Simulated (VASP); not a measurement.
Here is the system:

```
CELL_PARAMETERS angstrom
     11.56740     0.00000     0.00000
      0.00000    11.56740     0.00000
      0.00000     0.00000    11.56740
ATOMIC_POSITIONS crystal
  Ge 0.50000 0.00000 0.00000
  Ge 0.62500 0.12500 0.12500
  Ge 0.75000 0.25000 0.00000
  Ge 0.87500 0.37500 0.12500
  Ge 0.75000 0.00000 0.25000
  Ge 0.87500 0.12500 0.37500
  Ge 0.00000 0.00000 0.00000
  Ge 0.12500 0.12500 0.12500
  Ge 0.25000 0.25000 0.00000
  Ge 0.37500 0.37500 0.12500
  Ge 0.50000 0.50000 0.00000
  Ge 0.62500 0.62500 0.12500
  Ge 0.75000 0.75000 0.00000
  Ge 0.87500 0.87500 0.12500
  Ge 0.25000 0.00000 0.25000
  Ge 0.37500 0.12500 0.37500
  Ge 0.49593 0.24953 0.24724
  Ge 0.75112 0.49748 0.24692
  Ge 0.87500 0.62500 0.37500
  Ge 0.50000 0.00000 0.50000
  Ge 0.62500 0.12500 0.62500
  Ge 0.74974 0.24566 0.49618
  Ge 0.87500 0.37500 0.62500
  Ge 0.75000 0.00000 0.75000
  Ge 0.87500 0.12500 0.87500
  Ge 0.00000 0.50000 0.00000
  Ge 0.12500 0.62500 0.12500
  Ge 0.25000 0.75000 0.00000
  Ge 0.37500 0.87500 0.12500
  Ge 0.00000 0.25000 0.25000
  Ge 0.12500 0.37500 0.37500
  Ge 0.25000 0.50000 0.25000
  Ge 0.37500 0.62500 0.37500
  Ge 0.50000 0.75000 0.25000
  Ge 0.62500 0.87500 0.37500
  Ge 0.00000 0.00000 0.50000
  Ge 0.12500 0.12500 0.62500
  Ge 0.25000 0.25000 0.50000
  Ge 0.37500 0.37500 0.62500
  Ge 0.62500 0.62500 0.62500
  Ge 0.75000 0.75000 0.50000
  Ge 0.87500 0.87500 0.62500
  Ge 0.25000 0.00000 0.75000
  Ge 0.37500 0.12500 0.87500
  Ge 0.50000 0.25000 0.75000
  Ge 0.62500 0.37500 0.87500
  Ge 0.75000 0.50000 0.75000
  Ge 0.87500 0.62500 0.87500
  Ge 0.00000 0.75000 0.25000
  Ge 0.12500 0.87500 0.37500
  Ge 0.00000 0.50000 0.50000
  Ge 0.12500 0.62500 0.62500
  Ge 0.25000 0.75000 0.50000
  Ge 0.37500 0.87500 0.62500
  Ge 0.00000 0.25000 0.75000
  Ge 0.12500 0.37500 0.87500
  Ge 0.25000 0.50000 0.75000
  Ge 0.37500 0.62500 0.87500
  Ge 0.50000 0.75000 0.75000
  Ge 0.62500 0.87500 0.87500
  Ge 0.00000 0.75000 0.75000
  Ge 0.12500 0.87500 0.87500
  O  0.50093 0.49975 0.49876
```
Cell charge -1.

Calculation: PBE GGA, VASP's PBE PAW potentials (set 64) (plane waves; VASP 6.6.1). Settings: PREC = Normal, LREAL = Auto, ISYM = 0, NELECT = 255.0, EDIFF = 1E-5, 400 eV cut-off, 1×1×1 Γ-centred mesh, Gaussian smearing of 0.050 eV, potentials Ge O. Starting moments (MAGMOM): 63*0.0476. The cell's moment is fixed (NUPDOWN = 3).

The cell is charged, with a uniform compensating background. The supercell is sampled at Γ alone, which is coarse: total energies, pressure and levels can be off, energies of defects by several tenths of an eV.

Problem. The ions are relaxed. Predict the relaxed structure.

Solution. 
```
CELL_PARAMETERS angstrom
     11.56740     0.00000     0.00000
      0.00000    11.56740     0.00000
      0.00000     0.00000    11.56740
ATOMIC_POSITIONS crystal
  Ge 0.49823 0.99858 0.99851
  Ge 0.62560 0.12436 0.12432
  Ge 0.75154 0.24830 0.99936
  Ge 0.87555 0.37424 0.12436
  Ge 0.75154 0.99935 0.24826
  Ge 0.87552 0.12436 0.37422
  Ge 0.99961 0.00018 0.00010
  Ge 0.12803 0.12356 0.12350
  Ge 0.25253 0.24919 0.99952
  Ge 0.38044 0.37253 0.12853
  Ge 0.49878 0.50096 0.00181
  Ge 0.62721 0.61928 0.12857
  Ge 0.75061 0.74730 0.99962
  Ge 0.87623 0.87189 0.12355
  Ge 0.25258 0.99963 0.24911
  Ge 0.38049 0.12865 0.37253
  Ge 0.51598 0.25788 0.25783
  Ge 0.74188 0.48376 0.25786
  Ge 0.87107 0.61936 0.37257
  Ge 0.49878 0.00186 0.50090
  Ge 0.62721 0.12859 0.61922
  Ge 0.74182 0.25795 0.48369
  Ge 0.87100 0.37271 0.61925
  Ge 0.75061 0.99968 0.74726
  Ge 0.87626 0.12362 0.87179
  Ge 0.00135 0.50163 0.99848
  Ge 0.12981 0.62113 0.12843
  Ge 0.24875 0.75114 0.00317
  Ge 0.37879 0.87002 0.12841
  Ge 0.00066 0.24825 0.24826
  Ge 0.12384 0.37358 0.37354
  Ge 0.25666 0.49745 0.25827
  Ge 0.38680 0.61315 0.39564
  Ge 0.50246 0.74328 0.25827
  Ge 0.62628 0.87612 0.37353
  Ge 0.00136 0.99854 0.50160
  Ge 0.12980 0.12854 0.62112
  Ge 0.25669 0.25836 0.49742
  Ge 0.38681 0.39567 0.61317
  Ge 0.60420 0.61329 0.61320
  Ge 0.74151 0.74326 0.49740
  Ge 0.87141 0.87010 0.62110
  Ge 0.24867 0.00319 0.75106
  Ge 0.37872 0.12844 0.86996
  Ge 0.50247 0.25828 0.74327
  Ge 0.62628 0.37356 0.87612
  Ge 0.74149 0.49747 0.74324
  Ge 0.87139 0.62112 0.87007
  Ge 0.00010 0.74724 0.24918
  Ge 0.12684 0.87295 0.37430
  Ge 0.99792 0.50100 0.50088
  Ge 0.12329 0.62636 0.62630
  Ge 0.25076 0.74906 0.50194
  Ge 0.37337 0.87651 0.62633
  Ge 0.00002 0.24927 0.74716
  Ge 0.12682 0.37437 0.87285
  Ge 0.25073 0.50201 0.74900
  Ge 0.37343 0.62637 0.87645
  Ge 0.49776 0.74918 0.74908
  Ge 0.62549 0.87301 0.87296
  Ge 0.99673 0.75106 0.75108
  Ge 0.12481 0.87498 0.87496
  O  0.46936 0.53073 0.53062
```
Cell charge -1. The cell ends with 3.00 μB, on the first 30 sites 0.02 0.02 0.02 0.02 0.02 0.02 0.03 0.03 0.03 0.05 0.04 0.05 0.03 0.03 0.03 0.05 0.05 0.05 0.05 0.04 0.05 0.05 0.05 0.03 0.03 0.02 0.01 0.02 0.01 0.02 μB.

Problem. How much energy does the relaxation gain?

Solution. The energy (σ→0) changes by -31.6 meV/atom, in 18 ionic steps.

The cell is a supercell with a defect, built from Ge (diamond): O_Ge-vac_Ge, charge -1.
